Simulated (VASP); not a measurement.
## La2O3: exact exchange and RPA correlation

Aim: total energies of La2O3 from exact exchange and RPA correlation, beside cheaper functionals. The scan starts from a database cell, scaled to the smallest volume of the series. The cell has space group P-3m1, a computed entry that need not be the common form of this compound. Left out of this account: 4 further runs (empty bands, self-consistent run and share of exact exchange: the chain at volume ratio 1.06 didn't finish; RPA: ended at its time limit). The start is a computed cell from the Materials Project.

Calculated with VASP 6.6.1; LDA; plane waves and PAW (La_GW, O_GW), in the first sound run; inputs show where later runs differ.

## (1) Starting point

Symmetry: P-3m1, No. 164, trigonal system. The conventional cell has a = 3.823 Å, b = 3.823 Å, c = 5.944 Å, α = 90.00°, β = 90.00°, γ = 120.00°. Nearest to La lie 7 O at 2.30 to 2.65 Å. O has 4 La at 2.30 to 2.38 Å nearest. Nearest to O lie 6 La at 2.65 Å. Farther neighbours and most contacts between anions are not listed.

## (2) Orbitals, volume ratio 0.92

RPA gives no stress here, so the energy is scanned over volumes, at one cutoff and mesh. Volumes are given as ratios to a reference cell, and this first cell is that cell scaled to 0.92. Each point starts from LDA orbitals, tightly converged.

Contents of INCAR:

```
SYSTEM = La2O3
PREC = Accurate
ENCUT = 560
EDIFF = 1E-08
NELM = 100
ISMEAR = 0
SIGMA = 0.05
LREAL = .FALSE.
ALGO = Normal
GGA = CA
NBANDS = 26
LASPH = .TRUE.
LORBIT = 11
LWAVE = .TRUE.
LCHARG = .FALSE.
KPAR = 4
```

Contents of POSCAR:

```
La2O3
1.0
    3.8230306425      0.0000000000      0.0000000000
   -1.9115153212      3.3108416559      0.0000000000
    0.0000000000      0.0000000000      5.9444176999
La O
2 3
Direct
    0.6666666700      0.3333333300      0.7537643200
    0.3333333300      0.6666666700      0.2462356800
    0.6666666700      0.3333333300      0.3541093500
    0.3333333300      0.6666666700      0.6458906500
    0.0000000000      0.0000000000      0.0000000000
```

Contents of KPOINTS:

```
Automatic mesh
0
Gamma
4 4 3
0 0 0
```

The projector-augmented-wave data sets are La_GW and O_GW (PBE family, release 64).

Command:

```
$ mpirun -np 4 vasp_std
```

The program printed:

```text
[banner, memory and clock lines left out]
running    4 mpi-ranks, on    1 nodes
 distrk:  each k-point on    1 cores,    4 groups
 distr:  one band on    1 cores,    1 groups

 POSCAR found type information on POSCAR LaO
 POSCAR found :  2 types and       5 ions
|                                                                             |
|               ----> ADVICE to this user running VASP <----                  |
|                                                                             |
|     You enforced a specific xc type in the INCAR file but a different       |
|     [... a line on the potential file left out ...]
|     I HOPE YOU KNOW WHAT YOU ARE DOING!                                     |
|                                                                             |

 LDA part: xc-table for (Slater(with rela. corr.)+CA(PZ))
 , standard interpolation
 POSCAR, INCAR and KPOINTS ok, starting setup
 FFT: planning ... GRIDC
 FFT: planning ... GRID_SOFT
 FFT: planning ... GRID
 WAVECAR not read
 entering main loop
       N       E                     dE             d eps       ncg     rms          rms(c)
DAV:   1     0.502909970964E+03    0.50291E+03   -0.14584E+04   660   0.491E+03
DAV:   2     0.110161918734E+03   -0.39275E+03   -0.38363E+03   756   0.660E+02
DAV:   3    -0.173663227461E+01   -0.11190E+03   -0.11040E+03   912   0.469E+02
DAV:   4    -0.456557014377E+02   -0.43919E+02   -0.40371E+02   900   0.180E+02
DAV:   5    -0.512031348271E+02   -0.55474E+01   -0.55341E+01   904   0.692E+01    0.324E+01
DAV:   6    -0.455389592875E+02    0.56642E+01   -0.39458E+01   880   0.790E+01    0.161E+01
DAV:   7    -0.457068377072E+02   -0.16788E+00   -0.49406E+00   912   0.240E+01    0.210E+01
DAV:   8    -0.459337167349E+02   -0.22688E+00   -0.73262E-01   912   0.892E+00    0.358E+01
DAV:   9    -0.456987724635E+02    0.23494E+00   -0.38069E-01   848   0.860E+00    0.108E+01
DAV:  10    -0.456779290655E+02    0.20843E-01   -0.72650E-02   920   0.466E+00    0.785E+00
DAV:  11    -0.456742021086E+02    0.37270E-02   -0.17127E-02   872   0.141E+00    0.516E+00
DAV:  12    -0.456709445275E+02    0.32576E-02   -0.56432E-03   928   0.106E+00    0.453E+00
DAV:  13    -0.456671001554E+02    0.38444E-02   -0.15194E-02   936   0.188E+00    0.132E+00
DAV:  14    -0.456666794869E+02    0.42067E-03   -0.37575E-03   864   0.681E-01    0.384E-01
DAV:  15    -0.456666681133E+02    0.11374E-04   -0.56595E-04   848   0.327E-01    0.272E-01
DAV:  16    -0.456666759439E+02   -0.78306E-05   -0.14236E-04   912   0.124E-01    0.532E-02
DAV:  17    -0.456666702993E+02    0.56446E-05   -0.33321E-05   872   0.687E-02    0.218E-02
DAV:  18    -0.456666694292E+02    0.87012E-06   -0.16782E-05   928   0.497E-02    0.145E-02
DAV:  19    -0.456666695814E+02   -0.15221E-06   -0.14249E-06   648   0.103E-02    0.180E-02
DAV:  20    -0.456666695989E+02   -0.17585E-07   -0.34980E-07   936   0.947E-03    0.974E-03
DAV:  21    -0.456666695786E+02    0.20328E-07   -0.77516E-08   576   0.425E-03    0.439E-03
DAV:  22    -0.456666695811E+02   -0.24397E-08   -0.99030E-08   632   0.551E-03
   1 F= -.45666670E+02 E0= -.45666670E+02  d E =-.304310E-17
 writing wavefunctions
```

It took 19 s on 4 MPI ranks of AMD EPYC 7R43, shared host; peak memory 0.58 GiB; 73 s of CPU time.

The logs omit lines about the potential files and the build; timing stands in the text.

From OUTCAR (step 2):

```text
ion  position               nearest neighbor table
   1  0.667  0.333  0.754-   4 2.30   4 2.30   4 2.30   3 2.38
   2  0.333  0.667  0.246-   3 2.30   3 2.30   3 2.30   4 2.38
   3  0.667  0.333  0.354-   2 2.30   2 2.30   2 2.30   1 2.38
   4  0.333  0.667  0.646-   1 2.30   1 2.30   1 2.30   2 2.38
   5  0.000  0.000  0.000-

  LATTYP: Found a hexagonal cell.
 ALAT       =     3.8230306425
 C/A-ratio  =     1.5548966921

 Subroutine GETGRP returns: Found 12 space group operations
 (whereof 12 operations were pure point group operations)

The static configuration has the point symmetry D_3d.

 Found      9 irreducible k-points:

   k-points           NKPTS =      9   k-points in BZ     NKDIM =      9   number of bands    NBANDS=     26

   dimension x,y,z NGX =    30 NGY =   30 NGZ =   48
   dimension x,y,z NGXF=    60 NGYF=   60 NGZF=   96

   ENCUT  =  560.0 eV  41.16 Ry    6.42 a.u.   7.38  7.38 11.47*2*pi/ulx,y,z

   NELECT =      40.0000    total number of electrons

 k-points in reciprocal lattice and weights: Automatic mesh
   0.00000000  0.00000000  0.00000000       0.021
   0.25000000  0.00000000  0.00000000       0.125
   0.50000000  0.00000000  0.00000000       0.062
   0.25000000  0.25000000  0.00000000       0.125
   0.00000000  0.00000000  0.33333333       0.042
   0.25000000  0.00000000  0.33333333       0.125
   0.00000000  0.25000000  0.33333333       0.125
   0.50000000  0.00000000  0.33333333       0.125
   0.25000000  0.25000000  0.33333333       0.250

 average (electrostatic) potential at core
       1-121.0363       2-121.0363       3 -65.6104       4 -65.6104       5 -64.9942

 E-fermi :   7.4163

 k-point     1 :       0.0000    0.0000    0.0000
  band No.  band energies     occupation
    ...
     16       4.8599      2.00000
     17       5.2361      2.00000
     18       6.6431      2.00000
     19       6.6431      2.00000
     20       6.9064      2.00000
     21      11.4721      0.00000
     22      11.8379      0.00000
     23      11.8379      0.00000
     24      12.7030      0.00000
     25      12.8306      0.00000
    ...

 k-point     2 :       0.2500    0.0000    0.0000
  band No.  band energies     occupation
    ...
     16       5.3230      2.00000
     17       6.0127      2.00000
     18       6.1248      2.00000
     19       6.7212      2.00000
     20       6.8655      2.00000
     21      11.3896      0.00000
     22      11.9664      0.00000
     23      12.2832      0.00000
     24      12.6882      0.00000
     25      12.7438      0.00000
    ...

 k-point     3 :       0.5000    0.0000    0.0000
  band No.  band energies     occupation
    ...
     16       6.3250      2.00000
     17       6.4079      2.00000
     18       6.4276      2.00000
     19       6.7953      2.00000
     20       6.8049      2.00000
     21      10.9913      0.00000
     22      11.9768      0.00000
     23      12.5794      0.00000
     24      12.6270      0.00000
     25      12.7361      0.00000
    ...

  Total        3.2899569      3.2899569      2.0472144      0.0000000      0.0000000     -0.0000000
  in kB       70.0559922     70.0559922     43.5931659      0.0000000      0.0000000     -0.0000000
  external PRESSURE =      61.2350501 kB  Pullay stress =       0.0000000 kB

  energy-cutoff  :      560.00
  volume of cell :       75.24
      direct lattice vectors                 reciprocal lattice vectors
     3.823030643  0.000000000  0.000000000     0.261572583  0.151019001  0.000000000
    -1.911515321  3.310841656  0.000000000     0.000000000  0.302038002  0.000000000
     0.000000000  0.000000000  5.944417700     0.000000000  0.000000000  0.168225056

 POSITION                                       TOTAL-FORCE (eV/Angst)
 -----------------------------------------------------------------------------------
      1.91152      1.10361      4.48069        -0.000000      0.000000      0.533930
     -0.00000      2.20723      1.46373         0.000000     -0.000000     -0.533930
      1.91152      1.10361      2.10497        -0.000000      0.000000      0.125482
     -0.00000      2.20723      3.83944         0.000000     -0.000000     -0.125482
      0.00000      0.00000      0.00000        -0.000000      0.000000     -0.000000
 -----------------------------------------------------------------------------------
    total drift:                               -0.000000      0.000000     -0.000000

  FREE ENERGIE OF THE ION-ELECTRON SYSTEM (eV)
  ---------------------------------------------------
  free  energy   TOTEN  =       -45.6666695811 eV

  energy  without entropy=      -45.6666695811  energy(sigma->0) =      -45.66666958

 total charge
# of ion       s       p       d       f       tot
--------------------------------------------------
    1        2.079   5.417   0.480   0.192   8.169
    2        2.079   5.417   0.480   0.192   8.169
    3        1.535   3.425   0.000   0.000   4.959
    4        1.535   3.425   0.000   0.000   4.959
    5        1.520   3.341   0.000   0.000   4.861
--------------------------------------------------
tot          8.749  21.025   0.959   0.384  31.117

[... 3 further parts left out ...]
```

The gap is read on the k-mesh alone, so it is an upper bound where the band edges lie off the mesh. The PAW data sets were made with PBE, though LDA sets exist; this is a small mismatch.

A gap read on the k-mesh alone can miss the band edges.

Numbers from this step:

```
free energy (TOTEN)            : -45.67 eV
Fermi energy                   : 7.416 eV
pressure                       : 6.124 GPa
gap on the k-mesh              : 3.872 eV
least direct gap on the k-mesh : 4.186 eV
```

## (3) Exact exchange, volume ratio 0.92

This step: Hartree-Fock energy on LDA orbitals; plane waves and PAW (La_GW, O_GW) (VASP 6.6.1).

The Hartree-Fock energy is evaluated once on these orbitals (ALGO = Eigenval, NELM = 1), without letting them relax. It uses the mesh of the correlation step, and the total energy is their sum.

Contents of INCAR:

```
SYSTEM = La2O3
PREC = Accurate
ENCUT = 560
ISMEAR = 0
SIGMA = 0.05
LREAL = .FALSE.
GGA = CA
NBANDS = 26
LASPH = .TRUE.
ALGO = Eigenval
NELM = 1
LHFCALC = .TRUE.
AEXX = 1
ALDAC = 0
AGGAC = 0
PRECFOCK = Normal
LWAVE = .FALSE.
LCHARG = .FALSE.
```

POSCAR is that of step 2.

KPOINTS is that of step 2.

The WAVECAR or CHGCAR of an earlier step is read.

Command:

```
$ mpirun -np 4 vasp_std
```

The program printed:

```text
[banner, memory and clock lines left out]
running    4 mpi-ranks, on    1 nodes
 distrk:  each k-point on    4 cores,    1 groups
 distr:  one band on    1 cores,    4 groups

 POSCAR found type information on POSCAR LaO
 POSCAR found :  2 types and       5 ions
 [... a notice as in an earlier step ...]

 LDA part: xc-table for (Slater(with rela. corr.)+CA(PZ))
 , standard interpolation
|                                                                             |
|           W    W    AA    RRRRR   N    N  II  N    N   GGGG   !!!           |
|           W    W   A  A   R    R  NN   N  II  NN   N  G    G  !!!           |
|           W    W  A    A  R    R  N N  N  II  N N  N  G       !!!           |
|           W WW W  AAAAAA  RRRRR   N  N N  II  N  N N  G  GGG   !            |
|           WW  WW  A    A  R   R   N   NN  II  N   NN  G    G                |
|           W    W  A    A  R    R  N    N  II  N    N   GGGG   !!!           |
|                                                                             |
|     The number of bands has been changed from the values supplied in        |
|     The orbitals not found in the WAVECAR file will be initialized with     |
|     random numbers, which is usually adequate. For correlated               |
|     calculations, however, you should redo the groundstate calculation.     |
|     I found NBANDS = 26. Now, NBANDS = 28.                                  |
|                                                                             |

 found WAVECAR, reading the header
  number of bands has changed, file:    26 present:    28
  trying to continue reading WAVECAR, but it might fail
 POSCAR, INCAR and KPOINTS ok, starting setup
 FFT: planning ... GRIDC
 FFT: planning ... GRID_SOFT
 FFT: planning ... GRID
 reading WAVECAR
 random initialization beyond band           26
 the WAVECAR file was read successfully
 initial charge from wavefunction
 entering main loop
       N       E                     dE             d eps       ncg     rms          rms(c)
EIG:   1    -0.740751458315E+02   -0.74075E+02    0.00000E+00     0   0.000E+00
   1 F= -.74075146E+02 E0= -.74075146E+02  d E =-.176471E-25
```

Elapsed: 2.3 min, on 4 MPI ranks; peak memory 0.5 GiB.

From OUTCAR (step 3):

```text
The static configuration has the point symmetry D_3d.

 Found      9 irreducible k-points:

   k-points           NKPTS =      9   k-points in BZ     NKDIM =     48   number of bands    NBANDS=     28

   NELECT =      40.0000    total number of electrons

  exchange ACFDT corr.  =         0.00000000  see jH, gK, PRB 81, 115126

 E-fermi :   7.4875

 k-point     1 :       0.0000    0.0000    0.0000
  band No.  band energies     occupation
    ...
     16      -0.0887      2.00000
     17       0.1924      2.00000
     18       2.0409      2.00000
     19       2.0409      2.00000
     20       2.3865      2.00000
     21      19.8496      0.00000
     22      19.8182      0.00000
     23      19.8181      0.00000
     24      21.8810      0.00000
     25      26.5734      0.00000
    ...

 k-point     2 :       0.2500    0.0000    0.0000
  band No.  band energies     occupation
    ...
     16       0.3484      2.00000
     17       1.2005      2.00000
     18       1.5344      2.00000
     19       2.1774      2.00000
     20       2.2262      2.00000
     21      18.6654      0.00000
     22      21.7241      0.00000
     23      22.6766      0.00000
     24      26.2973      0.00000
     25      25.2836      0.00000
    ...

 POSITION                                       TOTAL-FORCE (eV/Angst)
 -----------------------------------------------------------------------------------
      1.91152      1.10361      4.48069         0.000000      0.000000     -0.795665
     -0.00000      2.20723      1.46373         0.000000     -0.000000      0.795665
      1.91152      1.10361      2.10497        -0.000000     -0.000000      0.156795
     -0.00000      2.20723      3.83944        -0.000000      0.000000     -0.156795
      0.00000      0.00000      0.00000        -0.000000      0.000000     -0.000000
 -----------------------------------------------------------------------------------
    total drift:                               -0.000000      0.000000      0.000000

  FREE ENERGIE OF THE ION-ELECTRON SYSTEM (eV)
  ---------------------------------------------------
  free  energy   TOTEN  =       -74.0751458315 eV

  energy  without entropy=      -74.0751458315  energy(sigma->0) =      -74.07514583

[... 7 parts as in an earlier step ...]

[... 5 further parts left out ...]
```

The k-mesh is coarse for unscreened exact exchange, which converges slowly with it.

This step gave:

```
free energy (TOTEN) : -74.0751 eV
```

The Hartree-Fock energy on these orbitals is -14.8150 eV an atom.

[end of part 1 of 6]

[Lines on the potential files, build, host, timing and source positions are cut from VASP's logs without a mark.]

[Logs are printed without paths, hosts, clocks, repeated set-up lines and the standing remarks that a program may print on its own settings, such as how far it seeks lower states.]

[Hosts, paths, dates, database ids (printed as entryN), source tags and the programs' standing remarks are cut or masked in the printed files.]

[Pressures printed for these runs are not shown converged in the cutoff: they can be off by several GPa and have the wrong sign.]
